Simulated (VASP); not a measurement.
# NiTe2 (Melonite) with PBEsol + U: from relaxation to properties, part 7 of 11

What structure and properties does PBEsol + U give NiTe2 (Melonite), and how near are they to the measured ones? The start is a cell from a database of measured crystal structures.

VASP 6.6.1, plane waves and PAW; the level of theory is named at each step.

Still holding for the runs below: This run allows spin, but its moments start at zero, where symmetry between the spins tends to hold them, although Ni can carry a moment. The k-mesh is coarse for a metal. A U on the itinerant d states of such a compound is hard to justify; it moves the bands at the Fermi level.

So far. Step 7 (Relaxing cell and atoms (PBEsol + U)): It ends with a largest force of 0.005 eV/Å and a pressure of 0.06 GPa. Step 8 (Second relaxation): It ends with a largest force of 0.010 eV/Å and a pressure of 0.03 GPa. The volume moved by only 0.10 %, so the volume is settled. The relaxed cell has a = 3.792, c = 5.100 Å (conventional setting).

The database entry behind the starting cell differs from later determinations by our own check (c about 0.7 % long), so it need not match the best structure at ambient conditions.

### 9. Density, ELF and potential (PBEsol + U)

Level of this step: PBEsol, DFT+U (Ni d 5 eV), zero-moment start; plane waves and PAW (Ni, Te) (VASP).

A single point on the relaxed cell gives a clean self-consistent state, with density, ELF and potential written out.

Contents of INCAR:

```
SYSTEM = NiTe2
PREC = Accurate
ENCUT = 400
EDIFF = 1E-06
NELM = 100
ISMEAR = 0
SIGMA = 0.05
LREAL = .FALSE.
ALGO = Normal
GGA = PS
NBANDS = 18
ISPIN = 2
MAGMOM = 0 -0 -0
LDAU = .TRUE.
LDAUTYPE = 2
LDAUL = 2 -1
LDAUU = 5 0
LDAUJ = 0 0
LDAUPRINT = 1
LASPH = .TRUE.
LMAXMIX = 4
LORBIT = 11
LWAVE = .FALSE.
LCHARG = .TRUE.
ISIF = 2
LELF = .TRUE.
LVHAR = .TRUE.
```

Contents of POSCAR:

```
NiTe2
1.0
    3.7918420588      0.0000000000      0.0000000000
   -1.8959210294      3.2838315500      0.0000000000
    0.0000000000      0.0000000000      5.1002143523
Ni Te
1 2
Direct
    0.0000000000      0.0000000000      0.0000000000
    0.3333333333      0.6666666667      0.2531639661
    0.6666666667      0.3333333333      0.7468360339
```

Contents of KPOINTS:

```
Automatic mesh
0
Gamma
8 8 5
0 0 0
```

Potentials, in the order of the species: Ni and Te (PBE family, release 64).

Run with:

```sh
$ mpirun -np 8 vasp_std
```

Log:

```text
[banner, memory and clock lines left out]
running    8 mpi-ranks, on    1 nodes
 distrk:  each k-point on    8 cores,    1 groups
 distr:  one band on    1 cores,    8 groups

 POSCAR found type information on POSCAR NiTe
 POSCAR found :  2 types and       3 ions
 [... a notice as in an earlier step ...]

 [... a notice as in an earlier step ...]

 LDA part: xc-table for (Slater+PW92), standard interpolation
|                                                                             |
|           W    W    AA    RRRRR   N    N  II  N    N   GGGG   !!!           |
|           W    W   A  A   R    R  NN   N  II  NN   N  G    G  !!!           |
|           W    W  A    A  R    R  N N  N  II  N N  N  G       !!!           |
|           W WW W  AAAAAA  RRRRR   N  N N  II  N  N N  G  GGG   !            |
|           WW  WW  A    A  R   R   N   NN  II  N   NN  G    G                |
|           W    W  A    A  R    R  N    N  II  N    N   GGGG   !!!           |
|                                                                             |
|     The number of bands has been changed from the values supplied in        |
|     The orbitals not found in the WAVECAR file will be initialized with     |
|     random numbers, which is usually adequate. For correlated               |
|     calculations, however, you should redo the groundstate calculation.     |
|     I found NBANDS = 18. Now, NBANDS = 24.                                  |
|                                                                             |

 POSCAR, INCAR and KPOINTS ok, starting setup
 FFT: planning ... GRIDC
 FFT: planning ... GRID_SOFT
 FFT: planning ... GRID
 WAVECAR not read
 entering main loop
       N       E                     dE             d eps       ncg     rms          rms(c)
DAV:   1     0.107406273136E+03    0.10741E+03   -0.73681E+03  3872   0.693E+02
DAV:   2    -0.353301523272E+01   -0.11094E+03   -0.10421E+03  4296   0.179E+02
DAV:   3    -0.111817040810E+02   -0.76487E+01   -0.75434E+01  4800   0.535E+01
DAV:   4    -0.113234985361E+02   -0.14179E+00   -0.14172E+00  4576   0.722E+00
DAV:   5    -0.113274063421E+02   -0.39078E-02   -0.39077E-02  4904   0.125E+00    0.126E+01
DAV:   6    -0.113745914198E+02   -0.47185E-01   -0.24062E+00  4608   0.248E+01    0.841E+00
DAV:   7    -0.112541782102E+02    0.12041E+00   -0.24248E+00  4776   0.291E+01    0.671E+00
DAV:   8    -0.110502066395E+02    0.20397E+00   -0.93922E-01  4544   0.149E+01    0.135E+00
DAV:   9    -0.110534872742E+02   -0.32806E-02   -0.56767E-02  4840   0.243E+00    0.344E-01
DAV:  10    -0.110533433691E+02    0.14391E-03   -0.28492E-03  5384   0.685E-01    0.188E-01
DAV:  11    -0.110534927202E+02   -0.14935E-03   -0.58957E-04  6000   0.207E-01    0.624E-02
DAV:  12    -0.110534634112E+02    0.29309E-04   -0.11661E-04  4872   0.128E-01    0.286E-02
DAV:  13    -0.110534654441E+02   -0.20329E-05   -0.11234E-05  6048   0.264E-02    0.164E-02
DAV:  14    -0.110534683196E+02   -0.28755E-05   -0.30892E-06  3128   0.195E-02    0.429E-03
DAV:  15    -0.110534688850E+02   -0.56533E-06   -0.12003E-06  2856   0.763E-03
   1 F= -.11053469E+02 E0= -.11052555E+02  d E =-.182738E-02  mag=     0.0001
```

It took 43 s on 8 MPI ranks of AMD EPYC 7R43, shared host; peak memory 0.74 GiB; 4.4 min of CPU time.

From OUTCAR (step 9):

```text
   k-points           NKPTS =     40   k-points in BZ     NKDIM =     40   number of bands    NBANDS=     24

   ENCUT  =  400.0 eV  29.40 Ry    5.42 a.u.   6.18  6.18  8.32*2*pi/ulx,y,z

   NELECT =      22.0000    total number of electrons

atom =   1  type =  1  l = 2

 onsite density matrix

spin component  1

  0.8810 -0.0000  0.0000  0.0691 -0.0000
 -0.0000  0.8345 -0.0000  0.0000  0.0691
  0.0000 -0.0000  0.9260 -0.0000 -0.0000
  0.0691  0.0000 -0.0000  0.8345 -0.0000
 -0.0000  0.0691 -0.0000 -0.0000  0.8810

spin component  2

 occupancies and eigenvectors

  o =  0.7849  v =  0.0000  0.0000  0.0000  0.0000  0.0000 -0.0000 -0.8121  0.0000  0.0000  0.5835      0.0000  0.0000  0.0000  0.0000  0.0000  0.0000  0.0000  0.0000  0.0000  0.0000
  o =  0.7849  v =  0.0000  0.0000  0.0000  0.0000  0.0000 -0.5835  0.0000 -0.0000  0.8121 -0.0000      0.0000  0.0000  0.0000  0.0000  0.0000  0.0000  0.0000  0.0000  0.0000  0.0000
  o =  0.7849  v =  0.0000 -0.8121  0.0000  0.0000  0.5835  0.0000  0.0000  0.0000  0.0000  0.0000      0.0000  0.0000  0.0000  0.0000  0.0000  0.0000  0.0000  0.0000  0.0000  0.0000
  o =  0.7849  v =  0.5835  0.0000 -0.0000 -0.8121  0.0000  0.0000  0.0000  0.0000  0.0000  0.0000      0.0000  0.0000  0.0000  0.0000  0.0000  0.0000  0.0000  0.0000  0.0000  0.0000
  o =  0.9260  v =  0.0000  0.0000  0.0000  0.0000  0.0000  0.0000 -0.0000 -1.0000  0.0000 -0.0000      0.0000  0.0000  0.0000  0.0000  0.0000  0.0000  0.0000  0.0000  0.0000  0.0000
  o =  0.9260  v =  0.0000 -0.0000 -1.0000  0.0000 -0.0000  0.0000  0.0000  0.0000  0.0000  0.0000      0.0000  0.0000  0.0000  0.0000  0.0000  0.0000  0.0000  0.0000  0.0000  0.0000
  o =  0.9307  v =  0.0000  0.0000  0.0000  0.0000  0.0000 -0.0000  0.5835 -0.0000 -0.0000  0.8121      0.0000  0.0000  0.0000  0.0000  0.0000  0.0000  0.0000  0.0000  0.0000  0.0000
  o =  0.9307  v =  0.0000  0.0000  0.0000  0.0000  0.0000  0.8121  0.0000 -0.0000  0.5835  0.0000      0.0000  0.0000  0.0000  0.0000  0.0000  0.0000  0.0000  0.0000  0.0000  0.0000
  o =  0.9307  v =  0.0000  0.5835 -0.0000  0.0000  0.8121  0.0000  0.0000  0.0000  0.0000  0.0000      0.0000  0.0000  0.0000  0.0000  0.0000  0.0000  0.0000  0.0000  0.0000  0.0000
  o =  0.9307  v = -0.8121  0.0000 -0.0000 -0.5835  0.0000  0.0000  0.0000  0.0000  0.0000  0.0000      0.0000  0.0000  0.0000  0.0000  0.0000  0.0000  0.0000  0.0000  0.0000  0.0000

 E-fermi :   8.8174

 spin component 1
 k-point     1 :       0.0000    0.0000    0.0000
  band No.  band energies     occupation
    ...
      4       4.6662      1.00000
      5       4.6662      1.00000
      6       5.8207      1.00000
      7       5.8207      1.00000
      8       6.3174      1.00000
      9       9.3249      0.00000
     10       9.3249      0.00000
     11       9.6948      0.00000
     12       9.6948      0.00000
     13      11.6128      0.00000
    ...

 k-point     2 :       0.1250    0.0000    0.0000
  band No.  band energies     occupation
    ...
      6       5.7630      1.00000
      7       5.7827      1.00000
      8       6.2609      1.00000
      9       7.7274      1.00000
     10       8.3593      1.00000
     11       9.4202      0.00000
     12      10.4722      0.00000
     13      11.3134      0.00000
     14      13.3486      0.00000
     15      14.6598      0.00000
    ...

  Total       -0.0073168     -0.0073168     -0.0398320      0.0000000      0.0000000      0.0000000
  in kB       -0.1845927     -0.1845927     -1.0048995      0.0000000      0.0000000      0.0000000
  external PRESSURE =      -0.4580283 kB  Pullay stress =       0.0000000 kB

 POSITION                                       TOTAL-FORCE (eV/Angst)
 -----------------------------------------------------------------------------------
      0.00000      0.00000      0.00000         0.000000      0.000000      0.000000
     -0.00000      2.18922      1.29119         0.000000      0.000000      0.009426
      1.89592      1.09461      3.80902        -0.000000     -0.000000     -0.009426
 -----------------------------------------------------------------------------------
    total drift:                               -0.000000     -0.000000     -0.000000

  FREE ENERGIE OF THE ION-ELECTRON SYSTEM (eV)
  ---------------------------------------------------
  free  energy   TOTEN  =       -11.0534688850 eV

  energy  without entropy=      -11.0516415089  energy(sigma->0) =      -11.05255520

[... 5 parts as in an earlier step ...]

[... 16 further parts left out ...]
```

With spin, VASP writes an ELF for each channel.

This step gave:

| Item | Value |
| --- | --- |
| SCF cycles | 15 |
| bands | 24 |
| pressure | -0.04580 GPa |

Valence electrons inside each PAW sphere by angular momentum. Sphere charges, by row:

| atom | s (e) | p (e) | d (e) | tot (e) |
| --- | --- | --- | --- | --- |
| Ni1 | 0.439 | 0.511 | 8.679 | 9.629 |
| Te2 | 1.406 | 1.86 | 0.07 | 3.336 |
| Te3 | 1.406 | 1.86 | 0.07 | 3.336 |

Valence density in the ac plane at fractional y = 0.000, with atoms of Ni within 0.2 Å of it. It is the smooth field of the valence electrons, not physical close to the nuclei.

Ten steps, logarithmic in the rise over the least value, from '0' (0 e/Å³) to '9' (13 e/Å³), each cell a mean:
```
98632211122478
76432222222357
43222222222234
22222222222222
11112222222111
00011222221100
00011122211000
00001111110000
00000111110000
00001111110000
00001112111000
00011222221100
11111222221111
11112222222111
33222222222223
65422222222346
98632211122468
99732111122479
```
Columns run along a (3.8 Å), rows up along c (5.1 Å). Atoms in or near the plane, at fractional coordinates: Ni at (0.00, 0.00).

Electrostatic potential energy in the ac plane at fractional y = 0.000, with atoms of Ni within 0.2 Å of it. With pseudopotentials it is smooth inside the atoms' cores, unlike the true potential.

Ten even steps from '0' (-66 eV) to '9' (4 eV), each cell a mean:
```
00489999999730
24789999999863
78899988899987
99999888899999
99999888889999
99999988899999
99999999999999
99999999999999
99999999999999
99999999999999
99999999999999
99999988899999
99999888889999
99999888889999
88999988899988
45799999999875
01589999999740
00389999999720
```
Columns run along a (3.8 Å; values clipped at the 3rd and 97th percentile), rows up along c (5.1 Å). Atoms in or near the plane, at fractional coordinates: Ni at (0.00, 0.00).

ELF of up spins in the ac plane at fractional y = 0.000, with atoms of Ni within 0.2 Å of it. It is the smooth field of the valence electrons, not physical close to the nuclei.

Values, 18 rows by 14 columns, each cell a mean:
```
0.00 0.01 0.09 0.21 0.24 0.32 0.34 0.34 0.34 0.30 0.23 0.19 0.06 0.01
0.05 0.08 0.16 0.24 0.32 0.45 0.49 0.50 0.48 0.42 0.30 0.22 0.14 0.07
0.19 0.20 0.22 0.31 0.48 0.61 0.65 0.66 0.64 0.59 0.44 0.26 0.21 0.20
0.19 0.20 0.24 0.41 0.59 0.69 0.73 0.73 0.72 0.67 0.55 0.35 0.23 0.19
0.17 0.20 0.27 0.44 0.60 0.71 0.76 0.76 0.75 0.69 0.57 0.38 0.25 0.19
0.13 0.15 0.22 0.38 0.55 0.67 0.74 0.75 0.72 0.65 0.52 0.32 0.20 0.14
0.07 0.09 0.14 0.27 0.42 0.56 0.65 0.67 0.63 0.53 0.39 0.22 0.13 0.08
0.03 0.04 0.07 0.15 0.25 0.37 0.45 0.47 0.43 0.34 0.23 0.12 0.06 0.04
0.02 0.03 0.05 0.10 0.18 0.26 0.33 0.35 0.31 0.24 0.16 0.08 0.04 0.03
0.03 0.04 0.06 0.13 0.22 0.33 0.41 0.43 0.39 0.30 0.20 0.11 0.06 0.03
0.06 0.07 0.11 0.22 0.36 0.50 0.58 0.61 0.56 0.46 0.33 0.18 0.10 0.06
0.11 0.13 0.20 0.36 0.52 0.65 0.72 0.74 0.71 0.62 0.49 0.30 0.18 0.12
0.16 0.19 0.26 0.43 0.60 0.71 0.76 0.76 0.75 0.69 0.57 0.37 0.24 0.18
0.18 0.19 0.26 0.43 0.60 0.70 0.74 0.74 0.73 0.68 0.57 0.37 0.24 0.19
0.21 0.21 0.22 0.34 0.52 0.64 0.68 0.68 0.67 0.62 0.48 0.28 0.21 0.21
0.10 0.13 0.19 0.26 0.38 0.51 0.55 0.56 0.55 0.49 0.34 0.23 0.17 0.12
0.01 0.02 0.10 0.22 0.26 0.34 0.37 0.38 0.37 0.32 0.24 0.19 0.08 0.01
0.01 0.01 0.07 0.20 0.22 0.27 0.28 0.28 0.28 0.26 0.22 0.17 0.05 0.00
```
Columns run along a (3.8 Å), rows up along c (5.1 Å). Atoms in or near the plane, at fractional coordinates: Ni at (0.00, 0.00).

In this run the pressure is -0.05 GPa, small enough to go on.

(Continued in part 8 of 11.)

[Lines on the potential files, build, host, timing and source positions are cut from VASP's logs without a mark.]

[Logs are printed without paths, hosts, clocks, repeated set-up lines and the standing remarks that a program may print on its own settings, such as how far it seeks lower states.]

[Hosts, paths, dates, database ids (printed as entryN), source tags and the programs' standing remarks are cut or masked in the printed files.]

[A measured line is paired with the nearest computed mode of its activity, which favours agreement.]

[In band tables of VASP the shares of atoms and orbitals are scaled to a sum of 1 inside the atoms' spheres.]
